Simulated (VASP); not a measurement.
# LaZr3O8 (doped fluorite prototype) (Pm-3m) in VASP: single point with PBEsol

Aim: the single point of LaZr3O8 (doped fluorite prototype) with PBEsol.

Program: VASP 6.6.1. These are calculated values, not measurements. Logs are shortened: lines on timing, memory, paths and dates and some standing lists are left out, and cuts for length are marked.

**1. The cell of the first run**

It takes space group Pm-3m (No. 221, cubic). Conventional cell: a = 5.202 Å, b = 5.202 Å, c = 5.202 Å, α = 90.00°, β = 90.00°, γ = 90.00°. Within 3.1 Å of La (site symmetry m-3m) lie 8 O at 2.36 Å. Zr (site symmetry 4/mmm) has 8 O at 2.22 Å within 2.9 Å. Within 2.9 Å of O (site symmetry 3m) lie 3 Zr at 2.22 Å and 1 La at 2.36 Å and 6 O at 2.48 to 2.72 Å.

**2. Single point, PBEsol, collinear spin, ferromagnetic start**

Contents of INCAR:

```
SYSTEM = LaZr3O8
PREC = Accurate ; ENCUT = 520
EDIFF = 1E-6 ; ISMEAR = -1
SIGMA = 0.05 ; LREAL = .FALSE.
LASPH = .TRUE. ; NELM = 150
ALGO = Normal ; ISIF = 2
LWAVE = .FALSE. ; LCHARG = .TRUE.
ISPIN = 2 ; MAGMOM = 0 1 1 1 0 0 0 0 0 0 0 0
LORBIT = 11 ; LMAXMIX = 6
GGA = PS ; LELF = .TRUE.
LVHAR = .TRUE. ; NBANDS = 64
```

Contents of KPOINTS:

```
Automatic mesh
0
G
  5 5 5
  0 0 0
```

Contents of POSCAR:

```
LaZr3O8
1.0
    5.2021541012      0.0000000000      0.0000000000
    0.0000000000      5.2021541012      0.0000000000
    0.0000000000      0.0000000000      5.2021541012
La Zr O
1 3 8
Direct
    0.0000000000      0.0000000000      0.0000000000
    0.0000000000      0.5000000000      0.5000000000
    0.5000000000      0.0000000000      0.5000000000
    0.5000000000      0.5000000000      0.0000000000
    0.2618678818      0.2618678818      0.2618678818
    0.7381321182      0.7381321182      0.2618678818
    0.7381321182      0.2618678818      0.7381321182
    0.2618678818      0.7381321182      0.7381321182
    0.2618678818      0.2618678818      0.7381321182
    0.7381321182      0.7381321182      0.7381321182
    0.2618678818      0.7381321182      0.2618678818
    0.7381321182      0.2618678818      0.2618678818
```

Potentials or basis: VASP PAW PBE potentials, release 64 (La, Zr_sv, O).

Started as:

```console
> cat potpaw_PBE.64/La/POTCAR potpaw_PBE.64/Zr_sv/POTCAR potpaw_PBE.64/O/POTCAR > POTCAR
> mpirun -np 1 vasp_std > vasp.out
```

OUTCAR:

```text
SYSTEM = LaZr3O8
   PREC = Accurate
   ENCUT = 520
   EDIFF = 1E-6
   ISMEAR = -1
   LREAL = .FALSE.
   LASPH = .TRUE.
   NELM = 150
   ISIF = 2
   ISPIN = 2
   LORBIT = 11
   GGA = PS

 ion  position               nearest neighbor table
   1  0.000  0.000  0.000-   5 2.36   6 2.36   7 2.36   8 2.36   9 2.36  10 2.36  11 2.36  12 2.36
                             4 3.68   2 3.68   3 3.68   2 3.68   3 3.68   2 3.68   4 3.68   2 3.68
   2  0.000  0.500  0.500-   5 2.22   6 2.22   7 2.22   8 2.22   9 2.22  10 2.22  11 2.22  12 2.22
                             4 3.68   1 3.68   3 3.68   1 3.68   4 3.68   1 3.68   3 3.68   1 3.68
   3  0.500  0.000  0.500-   5 2.22   6 2.22   7 2.22   8 2.22   9 2.22  10 2.22  11 2.22  12 2.22
                             4 3.68   1 3.68   2 3.68   1 3.68   4 3.68   2 3.68   4 3.68   4 3.68
   4  0.500  0.500  0.000-   5 2.22   6 2.22   7 2.22   8 2.22   9 2.22  10 2.22  11 2.22  12 2.22
                             3 3.68   1 3.68   2 3.68   2 3.68   3 3.68   1 3.68   3 3.68   3 3.68
   5  0.262  0.262  0.262-   2 2.22   3 2.22   4 2.22   1 2.36
   6  0.738  0.738  0.262-   2 2.22   3 2.22   4 2.22   1 2.36
   7  0.738  0.262  0.738-   2 2.22   3 2.22   4 2.22   1 2.36
   8  0.262  0.738  0.738-   2 2.22   3 2.22   4 2.22   1 2.36
   9  0.262  0.262  0.738-   2 2.22   3 2.22   4 2.22   1 2.36
  10  0.738  0.738  0.738-   2 2.22   3 2.22   4 2.22   1 2.36
  11  0.262  0.738  0.262-   2 2.22   3 2.22   4 2.22   1 2.36
  12  0.738  0.262  0.262-   2 2.22   3 2.22   4 2.22   1 2.36

  LATTYP: Found a simple cubic cell.
 ALAT       =     5.2021541012

  Lattice vectors:

 A1 = (   5.2021541012,   0.0000000000,   0.0000000000)
 A2 = (   0.0000000000,   5.2021541012,   0.0000000000)
 A3 = (   0.0000000000,   0.0000000000,   5.2021541012)

Analysis of symmetry for initial positions (statically):
=====================================================================
 Subroutine PRICEL returns:
 Original cell was already a primitive cell.

 Routine SETGRP: Setting up the symmetry group for a
 simple cubic supercell.

 Subroutine GETGRP returns: Found 48 space group operations
 (whereof 48 operations were pure point group operations)
 out of a pool of 48 trial point group operations.

The static configuration has the point symmetry O_h .

Analysis of symmetry for dynamics (positions and initial velocities):
=====================================================================
 Subroutine PRICEL returns:
 Original cell was already a primitive cell.

 Routine SETGRP: Setting up the symmetry group for a
 simple cubic supercell.

 Subroutine GETGRP returns: Found 48 space group operations
 (whereof 48 operations were pure point group operations)
 out of a pool of 48 trial point group operations.

The dynamic configuration has the point symmetry O_h .

Analysis of structural, dynamic, and magnetic symmetry:
=====================================================================
 Subroutine PRICEL returns:
 Original cell was already a primitive cell.

 Routine SETGRP: Setting up the symmetry group for a
 simple cubic supercell.

 Subroutine GETGRP returns: Found 48 space group operations
 (whereof 48 operations were pure point group operations)
 out of a pool of 48 trial point group operations.

The overall configuration has the point symmetry O_h .

 Subroutine INISYM returns: Found 48 space group operations
 (whereof 48 operations are pure point group operations),
 and found     1 'primitive' translations

----------------------------------------------------------------------------------------

                                     Primitive cell

  volume of cell :     140.7828

  direct lattice vectors                    reciprocal lattice vectors
     5.202154101  0.000000000  0.000000000     0.192228062  0.000000000  0.000000000
     0.000000000  5.202154101  0.000000000     0.000000000  0.192228062  0.000000000
     0.000000000  0.000000000  5.202154101     0.000000000  0.000000000  0.192228062

  length of vectors
     5.202154101  5.202154101  5.202154101     0.192228062  0.192228062  0.192228062

  position of ions in fractional coordinates (direct lattice)
[... 87 lines left out ...]
   NSW    =      0    number of steps for IOM
   IBRION =     -1    ionic relax: 0-MD 1-quasi-New 2-CG
   NFREE  =      0    steps in history (QN), initial steepest desc. (CG)
   ISIF   =      2    stress and relaxation
   ISYM   =      2    0-nonsym 1-usesym 2-fastsym
   POTIM  = 0.5000    time-step for ionic-motion
   TEBEG  =    0.0;   TEEND  =   0.0 temperature during run
   PSTRESS=    0.0 pullay stress
   NELECT =      95.0000    total number of electrons
   NUPDOWN=      -1.0000    fix difference up-down
   EMIN   =  10.00;   EMAX   =-10.00  energy-range for DOS
   EFERMI =   0.00;   METHOD = LEGACY
   ISMEAR =    -1;   SIGMA  =   0.05  broadening in eV -4-tet -1-fermi 0-gaus
   EFERMI_NEDOS =   21; number of points for ismear=-14 and -15
   IALGO  =     38    algorithm
   IMIX   =      4    mixing-type and parameters
     AMIX     =   0.40;   BMIX     =  1.00
     AMIX_MAG =   1.60;   BMIX_MAG =  1.00
  volume/ion in A,a.u.               =      11.73        79.17
  Fermi-wavevector in a.u.,A,eV,Ry     =   1.435929  2.713511 28.053726  2.061891
  Thomas-Fermi vector in A             =   2.555173
   LORBIT       =     11    0 simple, 1 ext, 2 COOP (PROOUT), +10 PAW based schemes
   GGA     = PS    functional components
   LHFCALC =     F    Hartree Fock is set to
   AEXX    =    0.0000 exact exchange contribution
   IVDW    =     0    specifies the selected vdW correction
   LEPSILON=     F    determine dielectric tensor
   LRPA    =     F    only Hartree local field effects (RPA)
 spin polarized calculation
  energy-cutoff  :      520.00
  volume of cell :      140.78
 maximum number of plane-waves:      3811
 NGX is ok and might be reduce to    40
   NGX = 19   NGY = 19   NGZ = 19

 number of electron      95.0000026 magnetization       0.0001541

 number of electron      95.0000026 magnetization      -0.0000370

 Free energy of the ion-electron system (eV)
  ---------------------------------------------------
  ext. energy  EPLUGINS =         0.00000000
  ---------------------------------------------------
  free energy    TOTEN  =      -113.01722966 eV

  energy without entropy =     -112.98430975  energy(sigma->0) =     -113.00076970

 E-fermi :   6.6938     XC(G=0): -11.7885

 val. band max:        6.6655658031   @ k =   0.0000   0.0000   0.0000
 cond. band min:       6.7888738080   @ k =   0.4000   0.2000   0.0000
 fundamental gap:      0.1233080049
 Fermi energy:         6.6937855332

 spin component 1

 k-point     1 :       0.0000    0.0000    0.0000
  band No.  band energies     occupation
      1     -41.1841      1.00000
      2     -41.1471      1.00000
      3     -41.1471      1.00000
      4     -22.2045      1.00000
      5     -19.6032      1.00000
      6     -19.6032      1.00000
[... 609 lines left out ...]
     58      13.0266      0.00000
     59      13.1785      0.00000
 Fermi energy:         6.6937855332

 spin component 2

 k-point     1 :       0.0000    0.0000    0.0000
  band No.  band energies     occupation
      1     -41.1841      1.00000
      2     -41.1471      1.00000
      3     -41.1471      1.00000
      4     -22.2046      1.00000
      5     -19.6032      1.00000
      6     -19.6032      1.00000
[... 609 lines left out ...]
     58      13.0265      0.00000
     59      13.1783      0.00000
 [bands above 59 left out]

------------------------ aborting loop because EDIFF is reached ----------------------------------------

  FORCE on cell =-STRESS in cart. coord.  units (eV):
  Direction    XX          YY          ZZ          XY          YZ          ZX
  --------------------------------------------------------------------------------------
  -------------------------------------------------------------------------------------
  Total        0.2180603      0.2180603      0.2180603      0.0000000      0.0000000      0.0000000
  in kB        2.4816328      2.4816328      2.4816328      0.0000000      0.0000000      0.0000000
  external PRESSURE =       2.4816328 kB  Pullay stress =       0.0000000 kB

 VOLUME and BASIS-vectors are now :
 -----------------------------------------------------------------------------
  energy-cutoff  :      520.00
  volume of cell :      140.78
      direct lattice vectors                 reciprocal lattice vectors
     5.202154101  0.000000000  0.000000000     0.192228062  0.000000000  0.000000000
     0.000000000  5.202154101  0.000000000     0.000000000  0.192228062  0.000000000
     0.000000000  0.000000000  5.202154101     0.000000000  0.000000000  0.192228062

 POSITION                                       TOTAL-FORCE (eV/Angst)
 -----------------------------------------------------------------------------------
      0.00000      0.00000      0.00000        -0.000000     -0.000000     -0.000000
      0.00000      2.60108      2.60108        -0.000000     -0.000000     -0.000000
      2.60108      0.00000      2.60108        -0.000000     -0.000000     -0.000000
      2.60108      2.60108      0.00000        -0.000000     -0.000000     -0.000000
      1.36228      1.36228      1.36228        -0.013521     -0.013521     -0.013521
      3.83988      3.83988      1.36228         0.013521      0.013521     -0.013521
      3.83988      1.36228      3.83988         0.013521     -0.013521      0.013521
      1.36228      3.83988      3.83988        -0.013521      0.013521      0.013521
      1.36228      1.36228      3.83988        -0.013521     -0.013521      0.013521
      3.83988      3.83988      3.83988         0.013521      0.013521      0.013521
      1.36228      3.83988      1.36228        -0.013521      0.013521     -0.013521
      3.83988      1.36228      1.36228         0.013521     -0.013521     -0.013521
 -----------------------------------------------------------------------------------
    total drift:                                0.000000      0.000000      0.000000

  FREE ENERGIE OF THE ION-ELECTRON SYSTEM (eV)
  ---------------------------------------------------
  free  energy   TOTEN  =      -113.0172296556 eV

  energy  without entropy=     -112.9843097530  energy(sigma->0) =     -113.00076970

 total charge

# of ion       s       p       d       f       tot
--------------------------------------------------
    1        2.057   5.685   0.777   0.352   8.870
    2        2.167   6.043   1.300   0.000   9.510
    3        2.167   6.043   1.300   0.000   9.510
    4        2.167   6.043   1.300   0.000   9.510
    5        1.565   3.472   0.000   0.000   5.037
    6        1.565   3.472   0.000   0.000   5.037
    7        1.565   3.472   0.000   0.000   5.037
    8        1.565   3.472   0.000   0.000   5.037
    9        1.565   3.472   0.000   0.000   5.037
   10        1.565   3.472   0.000   0.000   5.037
   11        1.565   3.472   0.000   0.000   5.037
   12        1.565   3.472   0.000   0.000   5.037
--------------------------------------------------
tot         21.078  51.585   4.678   0.352  77.693

 magnetization (x)

# of ion       s       p       d       f       tot
--------------------------------------------------
    1       -0.000   0.000   0.000   0.000   0.000
    2        0.000  -0.000  -0.000   0.000   0.000
    3        0.000  -0.000  -0.000   0.000   0.000
    4        0.000  -0.000  -0.000   0.000   0.000
    5        0.000   0.000   0.000   0.000   0.000
    6        0.000   0.000   0.000   0.000   0.000
    7        0.000   0.000   0.000   0.000   0.000
    8        0.000   0.000   0.000   0.000   0.000
    9        0.000   0.000   0.000   0.000   0.000
   10        0.000   0.000   0.000   0.000   0.000
   11        0.000   0.000   0.000   0.000   0.000
   12        0.000   0.000   0.000   0.000   0.000
--------------------------------------------------
tot          0.000   0.000  -0.000   0.000   0.000
```

Run time: 2.1 min. Hardware: 1 thread of Intel Xeon 6975P-C (Granite Rapids), shared host; peak memory 0.37 GiB.

Results:

| Property | Result |
| --- | --- |
| Free energy | -113.0172 eV |
| Pressure | 0.2 GPa |
| Largest force | 0.023 eV/Å |
| Net moment | 0.00 μB per cell |
| Valence electrons inside the program's atomic spheres | La 8.87; Zr 9.51; O 5.04 |

Forces on the atoms (eV/Å):
```
La   0.000  0.000  0.000
Zr   0.000  0.000  0.000
Zr   0.000  0.000  0.000
Zr   0.000  0.000  0.000
O   -0.014 -0.014 -0.014
O    0.014  0.014 -0.014
O    0.014 -0.014  0.014
O   -0.014  0.014  0.014
O   -0.014 -0.014  0.014
O    0.014  0.014  0.014
O   -0.014  0.014 -0.014
O    0.014 -0.014 -0.014
```

Caveat: the PAW data sets were made with another functional, which shifts forces and pressure a little; spin-orbit coupling is left out, which moves the levels of the heavy elements.
